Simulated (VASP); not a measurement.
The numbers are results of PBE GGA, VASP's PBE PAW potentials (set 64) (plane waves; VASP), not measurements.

VASP ran on this input.

### KPOINTS
```
Automatic mesh
0
Gamma
7 7 6
0 0 0
```

**INCAR**
```
! general
SYSTEM = Li3N
PREC   = Accurate
ENCUT  = 520   ! plane-wave cut-off (eV)
LREAL  = .FALSE.
LASPH  = .TRUE.

! electronic loop
EDIFF  = 1E-7   ! SCF stop (eV)
NELM   = 100   ! most electronic steps
ALGO   = Normal   ! blocked Davidson

! smearing
ISMEAR = 0   ! Gaussian
SIGMA  = 0.05

! functional
GGA    = PE

! ions
IBRION = 2   ! conjugate gradients
NSW    = 30
ISIF   = 4
EDIFFG = -0.01

! output
LWAVE  = .FALSE.
LCHARG = .FALSE.
```

### POSCAR
```
Li3N
1
    1.8163155022    -3.1459510046     0.0000000000
    1.8163155022     3.1459510046     0.0000000000
    0.0000000000     0.0000000000     3.8662002613
Li N
3 1
Direct
  0.3333330000   0.6666670000   0.0000000000
  0.6666670000   0.3333330000   0.0000000000
  0.0000000000   0.0000000000   0.5000000000
  0.0000000000   0.0000000000   1.0000000000
```

POTCAR, in this order: Li_sv N (PBE.64 set). Program: vasp_std.

Task: What does the run give for the energy per atom (σ→0)?

Result: 
```yaml
energy per atom (σ→0): -3.907 eV/atom
```

File OSZICAR:
```
...
DAV:  10    -0.156265653207E+02   -0.10429E-02   -0.45258E-03   886   0.397E-01    0.866E-02
DAV:  11    -0.156263733031E+02    0.19202E-03   -0.18017E-03   899   0.203E-01    0.278E-02
DAV:  12    -0.156263786136E+02   -0.53105E-05   -0.15347E-04   866   0.808E-02    0.143E-02
DAV:  13    -0.156263753267E+02    0.32869E-05   -0.27972E-05   985   0.317E-02    0.120E-03
DAV:  14    -0.156263749958E+02    0.33089E-06   -0.11076E-06  1032   0.847E-03    0.111E-03
DAV:  15    -0.156263747874E+02    0.20835E-06   -0.14402E-07   556   0.224E-03    0.216E-04
DAV:  16    -0.156263747757E+02    0.11741E-07   -0.11368E-08   445   0.117E-03
   1 F= -.15626375E+02 E0= -.15626375E+02  d E =-.156264E+02
```

The compound is Li3N in the alpha structure. It was relaxed first.
